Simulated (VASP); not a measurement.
Computed with LDA (Ceperley-Alder, Perdew-Zunger), VASP's LDA PAW potentials (set 64) (plane waves; VASP).

VASP ran on this input.

INCAR:
```
ISIF  =  3   # ions, shape and volume
NELM  =  100
EDIFFG  =  -0.02
LMAXMIX  =  4   # l cut-off of mixed one-centre charges
NSW  =  60   # most ionic steps
LCHARG  =  .False.
IBRION  =  2   # conjugate gradients
LASPH  =  .True.   # aspherical one-centre terms
SIGMA  =  0.05   # width (eV)
EDIFF  =  1E-6   # SCF stop (eV)
ENCUT  =  400   # plane-wave cut-off (eV)
SYSTEM  =  CdI2
ALGO  =  Normal   # blocked Davidson
LREAL  =  .False.
PREC  =  Accurate
ISMEAR  =  0
LWAVE  =  .False.
```

File POSCAR:
```
CdI2
1
    2.0923498753    -3.6240565679     0.0000000000
    2.0923498753     3.6240565679     0.0000000000
    0.0000000000     0.0000000000     6.7274713130
Cd I
1 2
Direct
  0.0000000000   0.0000000000   0.0000000000
  0.3333330000   0.6666670000   0.2501272905
  0.6666670000   0.3333330000   0.7498727095
```

### KPOINTS
```
Automatic mesh
0
Gamma
6 6 3
0 0 0
```

POTCAR, in this order: Cd I (LDA.64 set). Program: vasp_std.

What VASP printed:

OUTCAR:
```
 ion  position               nearest neighbor table
   1  0.000  0.000  0.000-   2 2.94   3 2.94   2 2.94   2 2.94   3 2.94   3 2.94
   2  0.333  0.667  0.250-   1 2.94   1 2.94   1 2.94
   3  0.667  0.333  0.750-   1 2.94   1 2.94   1 2.94
  LATTYP: Found a hexagonal cell.
 ALAT       =     4.1846999902
 C/A-ratio  =     1.6076352734
 Subroutine PRICEL returns:
 Original cell was already a primitive cell.
 Subroutine GETGRP returns: Found 12 space group operations
The static configuration has the point symmetry D_3d.
The dynamic configuration has the point symmetry D_3d.
 Subroutine INISYM returns: Found 12 space group operations
 Subroutine IBZKPT returns following result:
 Found     17 irreducible k-points:

 Following reciprocal coordinates:
            Coordinates               Weight
  0.000000  0.000000  0.000000      1.000000
  0.166667  0.000000  0.000000      6.000000
  0.333333  0.000000  0.000000      6.000000
  0.500000  0.000000  0.000000      3.000000
  0.166667  0.166667  0.000000      6.000000
  0.333333  0.166667  0.000000     12.000000
  0.333333  0.333333  0.000000      2.000000
  0.000000  0.000000  0.333333      2.000000
  0.166667  0.000000  0.333333      6.000000
  0.000000  0.166667  0.333333      6.000000
  0.333333  0.000000  0.333333      6.000000
  0.000000  0.333333  0.333333      6.000000
  0.500000  0.000000  0.333333      6.000000
  0.166667  0.166667  0.333333     12.000000
  0.333333  0.166667  0.333333     12.000000
 -0.166667  0.500000  0.333333     12.000000
  0.333333  0.333333  0.333333      4.000000
   k-points           NKPTS =     17   k-points in BZ     NKDIM =     17   number of bands    NBANDS=     17
   number of dos      NEDOS =    301   number of ions     NIONS =      3
   total plane-waves  NPLWV =  37632
   dimension x,y,z NGX =    28 NGY =   28 NGZ =   48
   dimension x,y,z NGXF=    56 NGYF=   56 NGZF=   96
   ions per type =               1   2
   PREC   = accura    normal or accurate (medium, high low for compatibility)
   ISTART =      0    job   : 0-new  1-cont  2-samecut
   ICHARG =      2    charge: 1-file 2-atom 10-const
   ISPIN  =      1    spin polarized calculation?
   LNONCOLLINEAR =      F non collinear calculations
   LSORBIT =      F    spin-orbit coupling
   INIWAV =      1    electr: 0-lowe 1-rand  2-diag
   ENCUT  =  400.0 eV  29.40 Ry    5.42 a.u.   6.82  6.82 10.97*2*pi/ulx,y,z
   NELM   =    100;   NELMIN=  2; NELMDL= -5     # of ELM steps
   EDIFF  = 0.1E-05   stopping-criterion for ELM
   LREAL  =      F    real-space projection
   NLSPLINE    = F    spline interpolate recip. space projectors
   LMAXMIX     =    4 max onsite mixed and CHGCAR
   VOSKOWN=      0    Vosko Wilk Nusair interpolation
   EDIFFG = -.2E-01   stopping-criterion for IOM
   NSW    =     60    number of steps for IOM
   NBLOCK =      1;   KBLOCK =     60    inner block; outer block
   IBRION =      2    ionic relax: 0-MD 1-quasi-New 2-CG
   NFREE  =      1    steps in history (QN), initial steepest desc. (CG)
   ISIF   =      3    stress and relaxation
   ISYM   =      2    0-nonsym 1-usesym 2-fastsym
   TEIN   =    0.0    initial temperature
   TEBEG  =    0.0;   TEEND  =   0.0 temperature during run
   SMASS  =  -3.00    Nose mass-parameter (am)
   PSTRESS=    0.0 pullay stress
   NELECT =      26.0000    total number of electrons
   EFERMI =   0.00;   METHOD = LEGACY
   ISMEAR =     0;   SIGMA  =   0.05  broadening in eV -4-tet -1-fermi 0-gaus
   IALGO  =     38    algorithm
   LDIAG  =      T    sub-space diagonalisation (order eigenvalues)
   IMIX   =      4    mixing-type and parameters
     AMIX     =   0.40;   BMIX     =  1.00
     AMIX_MAG =   1.60;   BMIX_MAG =  1.00
     AMIN     =   0.10
...
```

File OSZICAR:
```
       N       E                     dE             d eps       ncg     rms          rms(c)
DAV:   1     0.145078420466E+03    0.14508E+03   -0.10201E+04   586   0.106E+03
DAV:   2     0.452984475558E+00   -0.14463E+03   -0.14172E+03   722   0.265E+02
DAV:   3    -0.735927993523E+01   -0.78123E+01   -0.78002E+01   665   0.619E+01
DAV:   4    -0.747963512446E+01   -0.12036E+00   -0.12035E+00   910   0.725E+00
DAV:   5    -0.747996819174E+01   -0.33307E-03   -0.33306E-03   718   0.386E-01    0.769E+00
DAV:   6    -0.720027033134E+01    0.27970E+00   -0.63820E-01   599   0.928E+00    0.609E+00
DAV:   7    -0.717167298989E+01    0.28597E-01   -0.22916E-01   685   0.334E+00    0.186E+00
DAV:   8    -0.716848746752E+01    0.31855E-02   -0.36895E-02   610   0.232E+00    0.449E-01
DAV:   9    -0.716822853596E+01    0.25893E-03   -0.25231E-03   684   0.581E-01    0.150E-01
DAV:  10    -0.716820901994E+01    0.19516E-04   -0.22202E-04   685   0.114E-01    0.376E-02
DAV:  11    -0.716821005491E+01   -0.10350E-05   -0.11737E-05   662   0.315E-02    0.139E-02
DAV:  12    -0.716821022260E+01   -0.16769E-06   -0.10619E-06   451   0.115E-02
   1 F= -.71682102E+01 E0= -.71682102E+01  d E =-.716821E+01
       N       E                     dE             d eps       ncg     rms          rms(c)
DAV:   1    -0.718590039572E+01   -0.17690E-01   -0.37936E-01   588   0.629E+00    0.901E-01
DAV:   2    -0.717156535773E+01    0.14335E-01   -0.37918E-02   585   0.248E+00    0.304E-01
DAV:   3    -0.716967780400E+01    0.18876E-02   -0.48332E-03   631   0.578E-01    0.255E-01
DAV:   4    -0.716935767268E+01    0.32013E-03   -0.53981E-04   625   0.142E-01    0.690E-02
DAV:   5    -0.716933100548E+01    0.26667E-04   -0.14980E-04   632   0.148E-01    0.451E-02
DAV:   6    -0.716933048263E+01    0.52285E-06   -0.18556E-05   670   0.488E-02    0.655E-03
DAV:   7    -0.716933000723E+01    0.47540E-06   -0.18623E-06   458   0.135E-02
   2 F= -.71693300E+01 E0= -.71693300E+01  d E =-.111978E-02
       N       E                     dE             d eps       ncg     rms          rms(c)
DAV:   1    -0.717003956696E+01   -0.70908E-03   -0.15921E-02   589   0.129E+00    0.187E-01
DAV:   2    -0.716943997018E+01    0.59960E-03   -0.15752E-03   586   0.506E-01    0.638E-02
DAV:   3    -0.716936066664E+01    0.79304E-04   -0.19798E-04   628   0.118E-01    0.537E-02
DAV:   4    -0.716934649499E+01    0.14172E-04   -0.23254E-05   624   0.285E-02    0.146E-02
DAV:   5    -0.716934531923E+01    0.11758E-05   -0.65690E-06   583   0.306E-02    0.876E-03
DAV:   6    -0.716934528791E+01    0.31322E-07   -0.77821E-07   294   0.105E-02
   3 F= -.71693453E+01 E0= -.71693453E+01  d E =-.113507E-02
       N       E                     dE             d eps       ncg     rms          rms(c)
DAV:   1    -0.717137385974E+01   -0.20285E-02   -0.96770E-02   579   0.234E+00    0.288E-01
DAV:   2    -0.717049529346E+01    0.87857E-03   -0.55027E-03   687   0.767E-01    0.810E-02
DAV:   3    -0.717033816976E+01    0.15712E-03   -0.37612E-04   711   0.162E-01    0.607E-02
DAV:   4    -0.717030466428E+01    0.33505E-04   -0.49771E-05   630   0.439E-02    0.226E-02
DAV:   5    -0.717030161054E+01    0.30537E-05   -0.87680E-06   716   0.283E-02    0.118E-02
DAV:   6    -0.717030165353E+01   -0.42999E-07   -0.96056E-07   325   0.945E-03
   4 F= -.71703017E+01 E0= -.71703017E+01  d E =-.956366E-03
       N       E                     dE             d eps       ncg     rms          rms(c)
DAV:   1    -0.717571257605E+01   -0.54110E-02   -0.41438E-01   579   0.484E+00    0.593E-01
DAV:   2    -0.717193045712E+01    0.37821E-02   -0.23611E-02   679   0.159E+00    0.166E-01
DAV:   3    -0.717125921751E+01    0.67124E-03   -0.16204E-03   710   0.337E-01    0.125E-01
DAV:   4    -0.717111815241E+01    0.14107E-03   -0.21181E-04   629   0.910E-02    0.464E-02
DAV:   5    -0.717110557158E+01    0.12581E-04   -0.36124E-05   731   0.581E-02    0.246E-02
DAV:   6    -0.717110579420E+01   -0.22262E-06   -0.44720E-06   622   0.194E-02
   5 F= -.71711058E+01 E0= -.71711058E+01  d E =-.176051E-02
       N       E                     dE             d eps       ncg     rms          rms(c)
DAV:   1    -0.717288340307E+01   -0.17778E-02   -0.98235E-02   578   0.230E+00    0.246E-01
DAV:   2    -0.717194690236E+01    0.93650E-03   -0.30922E-03   611   0.517E-01    0.125E-01
DAV:   3    -0.717161843054E+01    0.32847E-03   -0.37769E-04   646   0.151E-01    0.719E-02
DAV:   4    -0.717153698760E+01    0.81443E-04   -0.12510E-04   623   0.880E-02    0.201E-02
DAV:   5    -0.717153506661E+01    0.19210E-05   -0.12310E-05   693   0.306E-02    0.116E-02
DAV:   6    -0.717153507137E+01   -0.47580E-08   -0.47812E-07   310   0.667E-03
   6 F= -.71715351E+01 E0= -.71715351E+01  d E =-.429277E-03
       N       E                     dE             d eps       ncg     rms          rms(c)
DAV:   1    -0.717237310132E+01   -0.83803E-03   -0.53445E-02   578   0.170E+00    0.181E-01
DAV:   2    -0.717186546168E+01    0.50764E-03   -0.16711E-03   614   0.381E-01    0.914E-02
DAV:   3    -0.717168655175E+01    0.17891E-03   -0.20530E-04   646   0.111E-01    0.525E-02
DAV:   4    -0.717164254987E+01    0.44002E-04   -0.67794E-05   632   0.650E-02    0.149E-02
DAV:   5    -0.717164153756E+01    0.10123E-05   -0.66593E-06   648   0.225E-02    0.845E-03
DAV:   6    -0.717164154207E+01   -0.45025E-08   -0.25851E-07   300   0.488E-03
   7 F= -.71716415E+01 E0= -.71716415E+01  d E =-.535748E-03
       N       E                     dE             d eps       ncg     rms          rms(c)
DAV:   1    -0.717332354503E+01   -0.16820E-02   -0.58305E-02   582   0.201E+00    0.261E-01
DAV:   2    -0.717220208077E+01    0.11215E-02   -0.30034E-03   598   0.678E-01    0.103E-01
DAV:   3    -0.717196746741E+01    0.23461E-03   -0.37219E-04   694   0.159E-01    0.767E-02
DAV:   4    -0.717190027114E+01    0.67196E-04   -0.11491E-04   618   0.806E-02    0.173E-02
DAV:   5    -0.717189881428E+01    0.14569E-05   -0.88482E-06   662   0.309E-02    0.146E-02
DAV:   6    -0.717189863993E+01    0.17436E-06   -0.12308E-06   305   0.850E-03
   8 F= -.71718986E+01 E0= -.71718986E+01  d E =-.257098E-03
       N       E                     dE             d eps       ncg     rms          rms(c)
DAV:   1    -0.717489674177E+01   -0.29979E-02   -0.11742E-01   582   0.285E+00    0.371E-01
DAV:   2    -0.717263362458E+01    0.22631E-02   -0.60690E-03   598   0.964E-01    0.146E-01
DAV:   3    -0.717216100866E+01    0.47262E-03   -0.75549E-04   696   0.226E-01    0.108E-01
DAV:   4    -0.717202724486E+01    0.13376E-03   -0.22983E-04   616   0.114E-01    0.245E-02
DAV:   5    -0.717202431446E+01    0.29304E-05   -0.17678E-05   663   0.439E-02    0.207E-02
DAV:   6    -0.717202397856E+01    0.33590E-06   -0.26089E-06   435   0.121E-02
   9 F= -.71720240E+01 E0= -.71720240E+01  d E =-.382436E-03
```

File OUTCAR:
```
------------------------ aborting loop because EDIFF is reached ----------------------------------------
  FORCE on cell =-STRESS in cart. coord.  units (eV):
  Direction    XX          YY          ZZ          XY          YZ          ZX
  --------------------------------------------------------------------------------------
  Total       -0.0049396     -0.0049396      0.0140907     -0.0000000     -0.0000000      0.0000000
  in kB       -0.0792393     -0.0792393      0.2260390     -0.0000000     -0.0000000      0.0000000
  external PRESSURE =       0.0225201 kB  Pullay stress =       0.0000000 kB
  volume of cell :       99.88
      direct lattice vectors                 reciprocal lattice vectors
     2.083349586 -3.608467605  0.000000000     0.239998128 -0.138562973 -0.000000000
     2.083349586  3.608467605 -0.000000000     0.239998128  0.138562973 -0.000000000
     0.000000000  0.000000000  6.642694081     0.000000000  0.000000000  0.150541330
  FREE ENERGIE OF THE ION-ELECTRON SYSTEM (eV)
  ---------------------------------------------------
  free  energy   TOTEN  =        -7.1720239786 eV

  energy  without entropy=       -7.1720239786  energy(sigma->0) =       -7.17202398

 reached required accuracy - stopping structural energy minimisation
```
(Selected blocks of OUTCAR.)

CONTCAR:
```
CdI2
   1.00000000000000
     2.0833495856638615   -3.6084676053273088    0.0000000000000000
     2.0833495856638615    3.6084676053273088   -0.0000000000000000
     0.0000000000000000    0.0000000000000000    6.6426940805322321
  Cd              I
     1     2
Direct
     0.0000000000000000    0.0000000000000000    0.0000000000000000
     0.3333330000000032    0.6666669999999968    0.2547151978572225
     0.6666669999999968    0.3333330000000032    0.7452848021427703
```

**OUTCAR**
```
 val. band max:        2.5214452025   @ k =   0.1667   0.0000   0.0000

 cond. band min:       4.7767420103   @ k =   0.5000   0.0000   0.3333


 Fermi energy:         2.7714046114

 k-point     1 :       0.0000    0.0000    0.0000
  band No.  band energies     occupation
      1      -9.9471      2.00000
      2      -9.0777      2.00000
      3      -5.1965      2.00000
      4      -5.1965      2.00000
      5      -5.0708      2.00000
      6      -4.9597      2.00000
      7      -4.9597      2.00000
      8      -1.6149      2.00000
      9       2.1999      2.00000
     10       2.1999      2.00000
     11       2.3496      2.00000
     12       2.3496      2.00000
     13       2.4511      2.00000
     14       4.9344      0.00000
     15       6.7650      0.00000
     16       8.7726      0.00000
     17       8.7726      0.00000

 k-point     2 :       0.1667    0.0000    0.0000
  band No.  band energies     occupation
      1      -9.7927      2.00000
      2      -9.0600      2.00000
      3      -5.1738      2.00000
      4      -5.1248      2.00000
      5      -5.0330      2.00000
      6      -4.9667      2.00000
      7      -4.9544      2.00000
      8      -1.4654      2.00000
      9       0.8588      2.00000
     10       1.5493      2.00000
     11       1.6648      2.00000
     12       2.4854      2.00000
     13       2.5214      2.00000
     14       5.8678      0.00000
     15       7.4749      0.00000
     16       8.2589      0.00000
     17       9.0821      0.00000

 k-point     3 :       0.3333    0.0000    0.0000
  band No.  band energies     occupation
      1      -9.4295      2.00000
      2      -9.0423      2.00000
      3      -5.1511      2.00000
      4      -5.0659      2.00000
      5      -4.9709      2.00000
      6      -4.9163      2.00000
      7      -4.8705      2.00000
      8      -1.3558      2.00000
      9      -0.2872      2.00000
     10       0.3647      2.00000
     11       1.0561      2.00000
...
```

Energy and stress use the plane-wave basis of the starting cell. Unless said otherwise, spin-orbit coupling is left out, though it shifts the bands of the heavy elements here.

The compound is CdI2 in the 1T layered structure. This run relaxes it. Symmetry was kept, so distortions that lower it aren't found. The start is the result of an earlier pass.
